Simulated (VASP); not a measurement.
Computed with r2SCAN meta-GGA, VASP's PBE PAW potentials (set 64) (plane waves; VASP 6.6.1).

Gaps are without spin-orbit coupling.

Task: Order these relaxed crystals by band gap, smallest first: RbCaH3, Pm-3m (221); Cl, Cmce (64); Li2HfN2, P-3m1 (164); CdS, Pmmn (59).

Result: CdS, Pmmn (59) (0.73 eV), Li2HfN2, P-3m1 (164) (2.33 eV), Cl, Cmce (64) (2.69 eV), RbCaH3, Pm-3m (221) (3.76 eV)
